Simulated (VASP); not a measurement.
Ba$_{2}$N (space group R-3m): the measured cell of entry 8102920 of the Crystallography Open Database is

```cif
data_Ba2N
_chemical_formula_sum 'Ba2 N1'
_space_group_name_H-M_alt 'P 1'
_space_group_IT_number 1
_cell_length_a 7.82857
_cell_length_b 7.82857
_cell_length_c 7.82857
_cell_angle_alpha 29.823
_cell_angle_beta 29.823
_cell_angle_gamma 29.823
loop_
_space_group_symop_operation_xyz
  'x, y, z'
loop_
_atom_site_label
_atom_site_type_symbol
_atom_site_fract_x
_atom_site_fract_y
_atom_site_fract_z
_atom_site_occupancy
Ba1 Ba 0.26647 0.26647 0.26647 1
Ba2 Ba 0.73353 0.73353 0.73353 1
N1 N 0.00000 0.00000 0.00000 1
```

The numbers are results of PBE GGA with D3 dispersion (Becke-Johnson damping), VASP's PBE PAW potentials (set 64) (plane waves; VASP), not measurements. Numerical set-up: 520 eV cut-off, 10×10×10 Γ-centred mesh, tetrahedra with Blöchl corrections, potentials Ba_sv N.

The calculation is for a static lattice at zero pressure; the measurement, at 293 K, holds thermal and zero-point expansion. The entry's conditions were not checked, so it may have been measured under pressure.

Problem. How far does the relaxed conventional cell lie from the measured one?

Solution. 
```
             measured  computed  difference
-----------  --------  --------  ----------
a (Å)           4.029     4.013      -0.4 %
c (Å)          22.425    22.373      -0.2 %
V (Å³/atom)     35.03     34.68      -1.0 %
```

The structure comes from a measured Ba2N entry (R-3m) of the Crystallography Open Database, whose conditions weren't checked. It was relaxed first. Symmetry was kept, so distortions that lower it aren't found. The electron count is odd and the run is not spin-polarised, which forces a metal.
